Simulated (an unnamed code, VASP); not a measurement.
## Si2GeC3 in VASP and in the unnamed code

INCAR

```
SYSTEM = Si2GeC3
PREC     = Accurate       ! precision mode
ENCUT    = 520            ! plane-wave cutoff, eV
EDIFF    = 1E-7           ! SCF threshold, eV
ISMEAR   = 0              ! smearing method
SIGMA    = 0.1            ! smearing width, eV
LREAL    = .False.        ! projectors in reciprocal space
LASPH    = .True.         ! aspherical terms in the spheres
NELM     = 100            ! most SCF steps
ALGO     = Normal         ! electronic algorithm
ISIF     = 2              ! what is computed and relaxed
LWAVE    = .False.        ! write WAVECAR
LCHARG   = .True.         ! write CHGCAR
GGA      = PE             ! functional
LELF     = .True.         ! ELF
LVHAR    = .True.       
NBANDS   = 46             ! bands
```

The input KPOINTS:

```
regular mesh
0
Gamma
  6 6 1
  0 0 0
```

The input POSCAR:

```
Si2GeC3
1.0
    3.4626959500      0.0000000000      0.0000000000
   -1.7313479800      2.9987826600      0.0000000000
    0.0000000000      0.0000000000     16.9722419700
Si Ge C
4 2 6
Direct
    0.0000000000      0.0000000000      0.1250000000
    0.0000000000      0.0000000000      0.6250000000
    0.3333333300      0.6666666700      0.9582999900
    0.6666666700      0.3333333300      0.4582999900
    0.3333333300      0.6666666700      0.2917000100
    0.6666666700      0.3333333300      0.7917000100
    0.0000000000      0.0000000000      0.0000000000
    0.0000000000      0.0000000000      0.5000000000
    0.3333333300      0.6666666700      0.1667000100
    0.6666666700      0.3333333300      0.6667000100
    0.3333333300      0.6666666700      0.8332999900
    0.6666666700      0.3333333300      0.3332999900
```

Input for the unnamed code:

```yaml
crystal:
  lattice:
    - [3.46269595, 0.0, 0.0]
    - [-1.73134798, 2.99878266, 0.0]
    - [0.0, 0.0, 16.97224197]
  atoms:
    - { symbol: Si, position: [0.0, 0.0, 0.125] }
    - { symbol: Si, position: [0.0, 0.0, 0.625] }
    - { symbol: Si, position: [0.33333333, 0.66666667, 0.95829999] }
    - { symbol: Si, position: [0.66666667, 0.33333333, 0.45829999] }
    - { symbol: Ge, position: [0.33333333, 0.66666667, 0.29170001] }
    - { symbol: Ge, position: [0.66666667, 0.33333333, 0.79170001] }
    - { symbol: C, position: [0.0, 0.0, 0.0] }
    - { symbol: C, position: [0.0, 0.0, 0.5] }
    - { symbol: C, position: [0.33333333, 0.66666667, 0.16670001] }
    - { symbol: C, position: [0.66666667, 0.33333333, 0.66670001] }
    - { symbol: C, position: [0.33333333, 0.66666667, 0.83329999] }
    - { symbol: C, position: [0.66666667, 0.33333333, 0.33329999] }
basis:
  ecutwfc: 420
kpoints:
  mp_grid: { grid: [6, 6, 1] }
hamiltonian:
  xc: pbe
scf:
  occupations: { method: gaussian, width: 0.1 }
  lower_state_search: "off"
output:
  forces: true
  stress: true
  eigenvalues: true
```

Alike in both runs: task single point; functional PBE; k mesh 6 × 6 × 1; occupations gaussian, width 0.1 eV; no spin polarisation.

```csv
,VASP,unnamed code
version,VASP 6.6.1,unnamed code
potentials or method,"VASP PAW PBE potentials, release 64 (Si, Ge_d, C)","scalar-relativistic, plane waves, PAW"
plane-wave cutoff (eV),520,420
valence electrons in the cell,68,68
```

|  | VASP | unnamed code | unnamed code less VASP |
| --- | --- | --- | --- |
| gap on the k mesh at the Fermi level (eV) | 1.87 | 1.87 | -0.005 |
| least direct gap on the mesh (eV) | 1.87 | 1.87 | -0.005 |
| rms of the force components (eV/Å) | 0.289 | 0.290 | +0.0007 |

Atom by atom the forces differ by 0.001 eV/Å (rms over components).

Caveats: an odd mesh through Γ misses points on the zone boundary, where band edges often lie. Expect the measured gap to be larger: semilocal functionals such as PBE lack the derivative discontinuity.

How long it took:

- unnamed code: 5 s of wall time on 1 thread of an Arm Neoverse V1, started by `dft run input.yaml --threads 1 --pin off --max-ram 2560MiB --backend cpu --events-out ev --progress --plain --runs-dir out`.

Each run was timed once on a host shared with other jobs, which can slow it. A time includes anything else that the run computed. The unnamed code was a development build. These times show the scale of the cost.
